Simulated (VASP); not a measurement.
A convergence study with VASP on Li₂Se (antifluorite): a few settings are varied, all else stays as given below, so the limit is that of these other settings. The cell's lengths are 1 % over those of the tabulated start and one atom is moved, so it is off equilibrium.

```yaml
crystal:
  lattice:
    - [0.00000, 3.03000, 3.03000]
    - [3.03000, 0.00000, 3.03000]
    - [3.03000, 3.03000, 0.00000]
  atoms:
    - { symbol: Li, position: [0.25000, 0.25000, 0.25000] }
    - { symbol: Li, position: [0.75000, 0.75000, 0.75000] }
    - { symbol: Se, position: [0.99000, 0.01000, 0.01000] }
```

These are PBE GGA, VASP's PBE PAW potentials (set 64) (plane waves; VASP 6.6.1) values and carry that method's errors. The last row used: 900 eV cut-off, 5×5×5 Γ-centred mesh, Gaussian smearing of 0.050 eV, potentials Li_sv Se_GW.

Gaps are read on the run's mesh, which can miss a band edge. Energies of different potentials or hybrids have different zeros.

```
setting                          E (eV/atom)  pressure (GPa)  largest force (eV/Å)  gap on the mesh (eV)  plane waves
-------------------------------  -----------  --------------  --------------------  --------------------  -----------
ENCUT = 300, POTCAR Li_sv Se         -4.0626           -4.89                 0.229                 3.149          664
ENCUT = 400, POTCAR Li_sv Se         -3.7271           -2.54                 0.181                 3.222         1031
ENCUT = 520, POTCAR Li_sv Se         -3.7074           -0.81                 0.176                 3.237         1504
ENCUT = 700, POTCAR Li_sv Se         -3.7068           -0.89                 0.176                 3.238         2352
ENCUT = 900, POTCAR Li_sv Se         -3.7065           -0.80                 0.175                 3.238         3479
ENCUT = 300, POTCAR Li Se            -3.6998           -0.66                 0.176                 3.241          664
ENCUT = 400, POTCAR Li Se            -3.6997           -0.69                 0.176                 3.241         1031
ENCUT = 520, POTCAR Li Se            -3.6999           -0.67                 0.176                 3.241         1504
ENCUT = 700, POTCAR Li Se            -3.7000           -0.67                 0.176                 3.241         2352
ENCUT = 900, POTCAR Li Se            -3.7001           -0.67                 0.176                 3.241         3479
ENCUT = 300, POTCAR Li_sv Se_GW      -4.0631           -4.90                 0.228                 3.148          664
ENCUT = 400, POTCAR Li_sv Se_GW      -3.7277           -2.54                 0.181                 3.221         1031
ENCUT = 520, POTCAR Li_sv Se_GW      -3.7079           -0.82                 0.176                 3.236         1504
ENCUT = 700, POTCAR Li_sv Se_GW      -3.7073           -0.90                 0.176                 3.237         2352
ENCUT = 900, POTCAR Li_sv Se_GW      -3.7070           -0.80                 0.175                 3.237         3479
```

Left out are rungs that failed or repeat a setting and relaxations that didn't move; long series are thinned to 24 rows.

The compound is Li2Se in the antifluorite structure. The cell was not relaxed at this level, it is distorted from the ideal structure.
